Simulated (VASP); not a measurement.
Calculation: r2SCAN meta-GGA, VASP's PBE PAW potentials (set 64) (plane waves; VASP 6.6.1).

VASP input:

**KPOINTS**
```
Automatic mesh
0
Gamma
7 7 4
0 0 0
```

**POSCAR**
```
La2O3
1
    1.9665429629    -3.4061522365     0.0000000000
    1.9665429629     3.4061522365     0.0000000000
    0.0000000000    -0.0000000000     6.1124178841
La O
2 3
Direct
  0.3333330000   0.6666670000   0.2459902723
  0.6666670000   0.3333330000   0.7540097277
  1.0000000000   1.0000000000   0.0000000000
  0.3333330000   0.6666670000   0.6463304387
  0.6666670000   0.3333330000   0.3536695613
```

KPOINTS_OPT:
```
k-points along high-symmetry lines
6
Line-mode
Reciprocal
  0.000000   0.000000   0.000000 ! GAMMA
  0.500000   0.000000   0.000000 ! M

  0.500000   0.000000   0.000000 ! M
  0.333333   0.333333   0.000000 ! K

  0.333333   0.333333   0.000000 ! K
  0.000000   0.000000   0.000000 ! GAMMA

  0.000000   0.000000   0.000000 ! GAMMA
  0.000000   0.000000   0.500000 ! A

  0.000000   0.000000   0.500000 ! A
  0.500000   0.000000   0.500000 ! L

  0.500000   0.000000   0.500000 ! L
  0.333333   0.333333   0.500000 ! H

  0.333333   0.333333   0.500000 ! H
  0.000000   0.000000   0.500000 ! A

  0.500000   0.000000   0.500000 ! L
  0.500000   0.000000   0.000000 ! M

  0.333333   0.333333   0.500000 ! H
  0.333333   0.333333   0.000000 ! K
```

### INCAR
```
SYSTEM=La2O3
PREC=Accurate; ENCUT=520; LREAL=.False.
LASPH=.True.
EDIFF=1E-7; NELM=100; ALGO=Normal
LMAXMIX=6; LMIXTAU=.True.
ISMEAR=-5
METAGGA=R2SCAN
ISIF=2
LWAVE=.False.; LCHARG=.False.; LORBIT=11
NEDOS=601
LEFG=.True.
```

POTCAR, in this order: La O (PBE.64 set). Program: vasp_std.

The run wrote:

OSZICAR:
```
       N       E                     dE             d eps       ncg     rms          rms(c)
DAV:   1     0.430899917227E+03    0.43090E+03   -0.16232E+04  1352   0.260E+03
DAV:   2     0.301577015749E+02   -0.40074E+03   -0.39540E+03  1992   0.433E+02
DAV:   3    -0.947837909148E+02   -0.12494E+03   -0.12410E+03  2472   0.227E+02
DAV:   4    -0.113895520449E+03   -0.19112E+02   -0.19102E+02  2424   0.957E+01
DAV:   5    -0.114890190884E+03   -0.99467E+00   -0.99407E+00  2528   0.266E+01    0.140E+01
DAV:   6    -0.100791793877E+03    0.14098E+02   -0.31760E+01  2056   0.362E+01    0.592E+00
DAV:   7    -0.952404209757E+02    0.55514E+01   -0.33941E+00  2240   0.192E+01    0.303E+00
DAV:   8    -0.971421874734E+02   -0.19018E+01   -0.20103E+00  2064   0.131E+01    0.166E+00
DAV:   9    -0.957326260235E+02    0.14096E+01   -0.98036E-01  1744   0.951E+00    0.362E-01
DAV:  10    -0.960391884106E+02   -0.30656E+00   -0.31168E-01  2320   0.555E+00    0.290E-01
DAV:  11    -0.960525776672E+02   -0.13389E-01   -0.66003E-02  2608   0.267E+00    0.215E-01
DAV:  12    -0.960521054793E+02    0.47219E-03   -0.15280E-02  2336   0.144E+00    0.116E-01
DAV:  13    -0.960568838187E+02   -0.47783E-02   -0.49282E-03  2080   0.672E-01    0.768E-02
DAV:  14    -0.960572912173E+02   -0.40740E-03   -0.67242E-04  2208   0.300E-01    0.436E-02
DAV:  15    -0.960575060573E+02   -0.21484E-03   -0.39468E-04  2104   0.189E-01    0.249E-02
DAV:  16    -0.960576634988E+02   -0.15744E-03   -0.33584E-04  2008   0.170E-01    0.162E-02
DAV:  17    -0.960576351630E+02    0.28336E-04   -0.62043E-05  2328   0.838E-02    0.594E-03
DAV:  18    -0.960576813772E+02   -0.46214E-04   -0.23050E-05  2160   0.424E-02    0.387E-03
DAV:  19    -0.960576809316E+02    0.44560E-06   -0.10412E-05  2088   0.327E-02    0.158E-03
DAV:  20    -0.960576844225E+02   -0.34908E-05   -0.19564E-06  2176   0.150E-02    0.111E-03
DAV:  21    -0.960576846925E+02   -0.27007E-06   -0.60173E-07  1616   0.829E-03    0.574E-04
DAV:  22    -0.960576847576E+02   -0.65120E-07   -0.12592E-07  1280   0.592E-03
   1 F= -.96057685E+02 E0= -.96057685E+02  d E =0.000000E+00
       N       E                     dE             ncg
       N       E                     dE             ncg
```

OUTCAR:
```
------------------------ aborting loop because EDIFF is reached ----------------------------------------
  FORCE on cell =-STRESS in cart. coord.  units (eV):
  Direction    XX          YY          ZZ          XY          YZ          ZX
  --------------------------------------------------------------------------------------
  Total       -0.0447156     -0.0447156      0.0251511     -0.0000000     -0.0000000     -0.0000000
  in kB       -0.8749020     -0.8749019      0.4921042     -0.0000000     -0.0000000     -0.0000000
  external PRESSURE =      -0.4192332 kB  Pullay stress =       0.0000000 kB
  volume of cell :       81.89
      direct lattice vectors                 reciprocal lattice vectors
     1.966542963 -3.406152237  0.000000000     0.254253281 -0.146793204  0.000000000
     1.966542963  3.406152237  0.000000000     0.254253281  0.146793204  0.000000000
     0.000000000  0.000000000  6.112417884     0.000000000  0.000000000  0.163601380
 POSITION                                       TOTAL-FORCE (eV/Angst)
 -----------------------------------------------------------------------------------
      1.96654      1.13539      1.50360        -0.000000      0.000000      0.007853
      1.96654     -1.13539      4.60882         0.000000     -0.000000     -0.007853
      0.00000      0.00000      0.00000         0.000000     -0.000000      0.000000
      1.96654      1.13539      3.95064         0.000000      0.000000     -0.000267
      1.96654     -1.13539      2.16178        -0.000000     -0.000000      0.000267
 -----------------------------------------------------------------------------------
    total drift:                                0.000000      0.000000      0.000000
  FREE ENERGIE OF THE ION-ELECTRON SYSTEM (eV)
  ---------------------------------------------------
  free  energy   TOTEN  =       -96.0576847576 eV

  energy  without entropy=      -96.0576847576  energy(sigma->0) =      -96.05768476

 total charge

# of ion       s       p       d       f       tot
--------------------------------------------------
    1        1.994   5.724   0.611   0.224   8.553
    2        1.994   5.724   0.611   0.224   8.553
    3        1.559   3.411   0.000   0.000   4.969
    4        1.574   3.494   0.000   0.000   5.067
    5        1.574   3.494   0.000   0.000   5.067
--------------------------------------------------
tot          8.695  21.845   1.222   0.448  32.211

 Electric field gradients after diagonalization (V/A^2)
 (convention: |V_zz| > |V_xx| > |V_yy|)
----------------------------------------------------------------------
 ion       V_xx      V_yy      V_zz     asymmetry (V_yy - V_xx)/ V_zz
----------------------------------------------------------------------
   1     -58.563   -58.562   117.125       0.000
   2     -58.563   -58.562   117.125       0.000
   3       4.482     4.481    -8.963       0.000
   4      -4.104    -4.104     8.208       0.000
   5      -4.104    -4.104     8.208       0.000
```
(Selected blocks of OUTCAR.)

The compound is La2O3 in the a-type structure. It was relaxed first.
